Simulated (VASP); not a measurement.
# SiH₃I: dipole of a molecule

SiH₃I, molecule in box, 5 atoms in the cell. PBE; PAW potentials Si, I, H (PBE set).

Vacuum between images (Å): 15; Starting geometry: molecule relaxed first with the same functional.

## Input

INCAR:
```
  PREC = Accurate
  ENCUT = 450
  EDIFF = 1E-6
  ISMEAR = 0
  SIGMA = 0.01
  LREAL = F
  LASPH = T
  ALGO = Normal
  NELM = 120
  LWAVE = F
  LCHARG = F
  GGA = PE
  ISYM = 0
  IDIPOL = 4
  DIPOL = 0.5 0.5 0.5
  LDIPOL = T
  LVHAR = T
```

KPOINTS:
```
Automatic mesh
0
Gamma
  1 1 1
  0 0 0
```

POSCAR:
```
SiH3I
1.0
   18.0700000000      0.0000000000      0.0000000000
    0.0000000000     18.0700000000      0.0000000000
    0.0000000000      0.0000000000     18.0700000000
Si I H
1 1 3
Direct
    0.4694491370      0.4893548103      0.5002962756
    0.5850678945      0.4339813013      0.5457655134
    0.4149321055      0.4904723416      0.5620856467
    0.4412497256      0.4434878124      0.4379143533
    0.4854511342      0.5660186987      0.4746829052
```

Commands:
```
cat potpaw_PBE.64/Si/POTCAR potpaw_PBE.64/I/POTCAR potpaw_PBE.64/H/POTCAR > POTCAR
mpirun -np 4 vasp_gam > vasp.out
```

## Result

- Dipole moment (D): 1.05
- HOMO under the vacuum level (eV): 6.62
- HOMO-LUMO gap (eV): 4.82

VASP 6.6.1 took 99 s on 4 cores (Intel Xeon 6975P-C (Granite Rapids)), a shared host.
